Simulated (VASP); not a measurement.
A convergence study with VASP on CrO$_{2}$ (space group no. 136 when undisturbed): a few settings are varied, all else stays as given below, so the limit is that of these other settings. One atom is moved off its site, so that forces are finite.

```
CrO2
1.0
    4.44210     0.00000     0.00000
    0.00000     4.44210     0.00000
    0.00000     0.00000     2.93460
Cr O
2 4
Direct
  0.00000   0.00000   0.01704
  0.50000   0.50000   0.50000
  0.30300   0.30300   0.00000
  0.80300   0.19700   0.50000
  0.19700   0.80300   0.50000
  0.69700   0.69700   0.00000
```
Starting moments (μB, in the order of the record's atoms Cr Cr O O O O): 2.5 2.5 0.0 0.0 0.0 0.0.

Computed with PBEsol GGA, VASP's PBE PAW potentials (set 64) (plane waves; VASP). The last row used: 400 eV cut-off, 8×8×11 Γ-centred mesh, Fermi-Dirac smearing of 0.10 eV, potentials Cr_pv O.

The moments were started parallel, and other spin orders were not tried in this run.

| setting | E (eV/atom) | pressure (GPa) | largest force (eV/Å) | moment (μB) | irreducible k-points |
|---|---|---|---|---|---|
| NBANDS = 26 | ___ | -16.64 | ___ | ___ | 126 |
| NBANDS = 27 | ___ | -16.53 | ___ | 3.999 | 126 |
| NBANDS = 28 | -8.8389 | -16.56 | 0.503 | 4.000 | 126 |
| NBANDS = 30 | -8.8389 | -16.60 | 0.503 | 4.000 | 126 |
| NBANDS = 34 | -8.8389 | -16.55 | 0.503 | 3.999 | 126 |
| NBANDS = 40 | -8.8389 | -16.55 | 0.503 | 3.999 | 126 |
| NBANDS = 56 | -8.8389 | -16.67 | 0.503 | 3.999 | 126 |

Some entries are withheld; supply them.

- NBANDS = 26, E (eV/atom): -8.8317
- NBANDS = 26, largest force (eV/Å): 0.500
- NBANDS = 26, moment (μB): 3.971
- NBANDS = 27, E (eV/atom): -8.8390
- NBANDS = 27, largest force (eV/Å): 0.501

VASP warned of too few bands at NBANDS = 26; NBANDS = 27; NBANDS = 28.

Left out are rungs that failed or repeat a setting and relaxations that didn't move; long series are thinned to 24 rows.

The structure is a typed CrO2 crystal (space group no. 136). The cell was not relaxed at this level, it is distorted from the ideal structure. The pressures include Pulay stress from the 400 eV cut-off, and from 28 bands on they scatter between -16.55 and -16.67 GPa without a trend.
